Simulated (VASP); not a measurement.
Output of a VASP run:

**OUTCAR**
```
 ion  position               nearest neighbor table
   1  0.250  0.500  0.310-   2 2.76   2 2.76   2 2.76   2 2.76   4 2.76   4 2.76   3 2.77   3 2.77
  LATTYP: Found a simple orthorhombic cell.
 ALAT       =     2.7723894834
 B/A-ratio  =     1.6180647222
 C/A-ratio  =    10.6309347826
 Subroutine PRICEL returns:
 Original cell was already a primitive cell.
 Subroutine GETGRP returns: Found  8 space group operations
The static configuration has the point symmetry C_2h.
 The point group associated with its full space group is D_2h.
The dynamic configuration has the point symmetry C_2h.
 Subroutine INISYM returns: Found  8 space group operations
 Subroutine IBZKPT returns following result:
 Found     24 irreducible k-points:

 Following reciprocal coordinates:
            Coordinates               Weight
  0.000000  0.000000  0.000000      1.000000
  0.166667  0.000000  0.000000      2.000000
  0.333333  0.000000  0.000000      2.000000
  0.500000  0.000000  0.000000      1.000000
  0.000000  0.100000  0.000000      2.000000
  0.166667  0.100000  0.000000      4.000000
  0.333333  0.100000  0.000000      4.000000
  0.500000  0.100000  0.000000      2.000000
  0.000000  0.200000  0.000000      2.000000
  0.166667  0.200000  0.000000      4.000000
  0.333333  0.200000  0.000000      4.000000
  0.500000  0.200000  0.000000      2.000000
  0.000000  0.300000  0.000000      2.000000
  0.166667  0.300000  0.000000      4.000000
  0.333333  0.300000  0.000000      4.000000
  0.500000  0.300000  0.000000      2.000000
  0.000000  0.400000  0.000000      2.000000
  0.166667  0.400000  0.000000      4.000000
  0.333333  0.400000  0.000000      4.000000
  0.500000  0.400000  0.000000      2.000000
  0.000000  0.500000  0.000000      1.000000
  0.166667  0.500000  0.000000      2.000000
  0.333333  0.500000  0.000000      2.000000
  0.500000  0.500000  0.000000      1.000000
   k-points           NKPTS =     24   k-points in BZ     NKDIM =     24   number of bands    NBANDS=     50
   number of dos      NEDOS =    301   number of ions     NIONS =     12
   total plane-waves  NPLWV =  48384
   dimension x,y,z NGX =    24 NGY =   14 NGZ =  144
   dimension x,y,z NGXF=    48 NGYF=   28 NGZF=  288
   ions per type =              12
   PREC   = normal    normal or accurate (medium, high low for compatibility)
   ISTART =      0    job   : 0-new  1-cont  2-samecut
   ICHARG =      2    charge: 1-file 2-atom 10-const
   ISPIN  =      1    spin polarized calculation?
   LNONCOLLINEAR =      F non collinear calculations
   LSORBIT =      F    spin-orbit coupling
   INIWAV =      1    electr: 0-lowe 1-rand  2-diag
   ENCUT  =  400.0 eV  29.40 Ry    5.42 a.u.   7.32  4.52 48.06*2*pi/ulx,y,z
   NELM   =    100;   NELMIN=  4; NELMDL= -5     # of ELM steps
   EDIFF  = 0.1E-04   stopping-criterion for ELM
   LREAL  =      F    real-space projection
   NLSPLINE    = F    spline interpolate recip. space projectors
   LMAXMIX     =    6 max onsite mixed and CHGCAR
   VOSKOWN=      0    Vosko Wilk Nusair interpolation
   EDIFFG = -.3E-01   stopping-criterion for IOM
   NSW    =     50    number of steps for IOM
   NBLOCK =      1;   KBLOCK =     50    inner block; outer block
   IBRION =      2    ionic relax: 0-MD 1-quasi-New 2-CG
   NFREE  =      1    steps in history (QN), initial steepest desc. (CG)
   ISIF   =      2    stress and relaxation
   ISYM   =      2    0-nonsym 1-usesym 2-fastsym
   TEIN   =    0.0    initial temperature
   TEBEG  =    0.0;   TEEND  =   0.0 temperature during run
   SMASS  =  -3.00    Nose mass-parameter (am)
   PSTRESS=    0.0 pullay stress
   NELECT =      84.0000    total number of electrons
   EFERMI =   0.00;   METHOD = LEGACY
   ISMEAR =     1;   SIGMA  =   0.10  broadening in eV -4-tet -1-fermi 0-gaus
   IALGO  =     38    algorithm
   LDIAG  =      T    sub-space diagonalisation (order eigenvalues)
   IMIX   =      4    mixing-type and parameters
     AMIX     =   0.40;   BMIX     =  1.00
...
```

**OSZICAR**
```
...
DAV:   7    -0.144548413422E+03    0.53320E-04   -0.17303E-04  1898   0.221E-01    0.601E-02
DAV:   8    -0.144548429185E+03   -0.15763E-04   -0.11807E-04  2452   0.939E-02    0.507E-02
DAV:   9    -0.144548431372E+03   -0.21867E-05   -0.22485E-05  1880   0.938E-02
   9 F= -.14454843E+03 E0= -.14454761E+03  d E =-.104859E-02
       N       E                     dE             d eps       ncg     rms          rms(c)
DAV:   1    -0.144548062017E+03    0.36717E-03   -0.12029E-01  3604   0.178E+00    0.147E-01
DAV:   2    -0.144548463963E+03   -0.40195E-03   -0.43190E-03  3616   0.127E+00    0.108E-01
DAV:   3    -0.144548543339E+03   -0.79377E-04   -0.86674E-04  3968   0.309E-01    0.829E-02
DAV:   4    -0.144548502020E+03    0.41319E-04   -0.32835E-04  2102   0.310E-01    0.671E-02
DAV:   5    -0.144548496919E+03    0.51009E-05   -0.70299E-05  1670   0.176E-01
  10 F= -.14454850E+03 E0= -.14454768E+03  d E =-.111414E-02
       N       E                     dE             d eps       ncg     rms          rms(c)
DAV:   1    -0.144548380466E+03    0.12155E-03   -0.20531E-01  3602   0.238E+00    0.218E-01
DAV:   2    -0.144551371102E+03   -0.29906E-02   -0.19767E-02  3982   0.255E+00    0.426E-01
DAV:   3    -0.144549967791E+03    0.14033E-02   -0.27358E-02  4288   0.269E+00    0.166E-01
DAV:   4    -0.144548972351E+03    0.99544E-03   -0.57196E-03  4144   0.117E+00    0.122E-01
DAV:   5    -0.144549011835E+03   -0.39484E-04   -0.43871E-04  4034   0.318E-01    0.101E-01
DAV:   6    -0.144548981469E+03    0.30366E-04   -0.78101E-05  1952   0.188E-01    0.482E-02
DAV:   7    -0.144549003400E+03   -0.21931E-04   -0.30212E-04  3016   0.217E-01    0.608E-02
DAV:   8    -0.144548973909E+03    0.29491E-04   -0.69755E-05  1766   0.226E-01    0.244E-02
DAV:   9    -0.144548974004E+03   -0.94785E-07   -0.31481E-05  1606   0.680E-02
  11 F= -.14454897E+03 E0= -.14454818E+03  d E =-.477084E-03
       N       E                     dE             d eps       ncg     rms          rms(c)
DAV:   1    -0.144548290092E+03    0.68382E-03   -0.30169E-01  3600   0.286E+00    0.208E-01
DAV:   2    -0.144549796389E+03   -0.15063E-02   -0.12803E-02  3604   0.229E+00    0.335E-01
DAV:   3    -0.144550000323E+03   -0.20393E-03   -0.10292E-02  4408   0.169E+00    0.152E-01
DAV:   4    -0.144549343046E+03    0.65728E-03   -0.44800E-03  3984   0.994E-01    0.127E-01
DAV:   5    -0.144549309430E+03    0.33616E-04   -0.40549E-04  2854   0.314E-01    0.738E-02
DAV:   6    -0.144549321313E+03   -0.11882E-04   -0.14980E-04  2160   0.200E-01    0.612E-02
DAV:   7    -0.144549301499E+03    0.19813E-04   -0.70963E-05  1634   0.173E-01    0.763E-02
DAV:   8    -0.144549296824E+03    0.46756E-05   -0.62815E-05  1708   0.138E-01
  12 F= -.14454930E+03 E0= -.14454854E+03  d E =-.799905E-03
       N       E                     dE             d eps       ncg     rms          rms(c)
DAV:   1    -0.144549330472E+03   -0.28972E-04   -0.61621E-02  3600   0.128E+00    0.957E-02
DAV:   2    -0.144549535953E+03   -0.20548E-03   -0.24196E-03  3644   0.954E-01    0.137E-01
DAV:   3    -0.144549568175E+03   -0.32222E-04   -0.42385E-04  3506   0.158E-01    0.804E-02
DAV:   4    -0.144549597029E+03   -0.28854E-04   -0.19468E-04  1860   0.249E-01    0.107E-01
DAV:   5    -0.144549562256E+03    0.34773E-04   -0.11622E-04  1798   0.204E-01    0.642E-02
DAV:   6    -0.144549569606E+03   -0.73500E-05   -0.43659E-05  1426   0.145E-01
  13 F= -.14454957E+03 E0= -.14454882E+03  d E =-.272782E-03
```

File OUTCAR:
```
------------------------ aborting loop because EDIFF is reached ----------------------------------------
  FORCE on cell =-STRESS in cart. coord.  units (eV):
  Direction    XX          YY          ZZ          XY          YZ          ZX
  --------------------------------------------------------------------------------------
  Total       -8.1994588     -5.9907185     -0.4640396      0.0000000      0.0000000      0.0000000
  in kB      -35.8398102    -26.1854126     -2.0283156      0.0000000      0.0000000      0.0000000
  external PRESSURE =     -21.3511795 kB  Pullay stress =       0.0000000 kB
  volume of cell :      366.55
      direct lattice vectors                 reciprocal lattice vectors
     4.485905619  0.000000000  0.000000000     0.222920428  0.000000000  0.000000000
     0.000000000  2.772389483  0.000000000     0.000000000  0.360699680  0.000000000
     0.000000000  0.000000000 29.473091790     0.000000000  0.000000000  0.033929253
 POSITION                                       TOTAL-FORCE (eV/Angst)
 -----------------------------------------------------------------------------------
      1.12148      1.38619      9.12680         0.000000      0.000000      0.019152
      3.36443      2.77239      8.45737         0.000000      0.000000      0.008933
      1.12148      0.00000     11.50822        -0.000000      0.000000      0.007401
      3.36443      1.38619     10.73038         0.000000      0.000000      0.000283
      1.12148      1.38619     13.92775         0.000000      0.000000      0.004531
      3.36443      0.00000     13.14143         0.000000      0.000000      0.006075
      1.12148      2.77239     16.33166         0.000000     -0.000000     -0.006075
      3.36443      1.38619     15.54534         0.000000      0.000000     -0.004531
      1.12148      1.38619     18.74271         0.000000     -0.000000     -0.000283
      3.36443      0.00000     17.96487         0.000000      0.000000     -0.007401
      1.12148      0.00000     21.01573         0.000000     -0.000000     -0.008933
      3.36443      1.38619     20.34629         0.000000      0.000000     -0.019152
 -----------------------------------------------------------------------------------
    total drift:                                0.000000      0.000000      0.000000
  FREE ENERGIE OF THE ION-ELECTRON SYSTEM (eV)
  ---------------------------------------------------
  free  energy   TOTEN  =      -144.5495696057 eV

  energy  without entropy=     -144.5473070702  energy(sigma->0) =     -144.54881543

 reached required accuracy - stopping structural energy minimisation
```
(Selected blocks of OUTCAR.)

**POSCAR**
```
Re(100) slab
1
    4.4859056194     0.0000000000     0.0000000000
    0.0000000000     2.7723894834     0.0000000000
    0.0000000000     0.0000000000    29.4730917899
Re
12
Direct
  0.2500000000   0.5000000000   0.3099200000
  0.7500000000   0.0000000000   0.2827660000
  0.2500000000   0.0000000000   0.3913830000
  0.7500000000   0.5000000000   0.3642290000
  0.2500000000   0.5000000000   0.4728460000
  0.7500000000   0.0000000000   0.4456910000
  0.2500000000   0.0000000000   0.5543090000
  0.7500000000   0.5000000000   0.5271540000
  0.2500000000   0.5000000000   0.6357710000
  0.7500000000   0.0000000000   0.6086170000
  0.2500000000   0.0000000000   0.7172340000
  0.7500000000   0.5000000000   0.6900800000
```

Question: Write an INCAR and KPOINTS that could have produced this output.

Answer: This is not unique; one that fits is the input of the run itself, PBE GGA, plane waves, VASP's PBE PAW potentials (set 64).

**INCAR**
```
! general
SYSTEM =Re(100) slab
PREC   =Normal
ENCUT  =400
LREAL  =F
LASPH  =T

! electronic loop
EDIFF  =1E-5   ! SCF stop (eV)
NELM   =100   ! most electronic steps
NELMIN =4
ALGO   =Normal
LMAXMIX=6   ! l cut-off of mixed one-centre charges

! smearing
ISMEAR =1
SIGMA  =0.1   ! width (eV)

! functional
GGA    =PE

! ions
IBRION =2   ! conjugate gradients
NSW    =50   ! most ionic steps
ISIF   =2
EDIFFG =-0.03

! output
LWAVE  =T
LCHARG =F

! other
LDIPOL =T
IDIPOL =3
DIPOL  =0.5 0.5 0.5
```

### KPOINTS
```
Automatic mesh
0
Gamma
6 10 1
0 0 0
```

POTCAR, in this order: Re (PBE.64 set). Program: vasp_std.

The cell is a thin slab with vacuum, built from Re (hcp): (100) face.
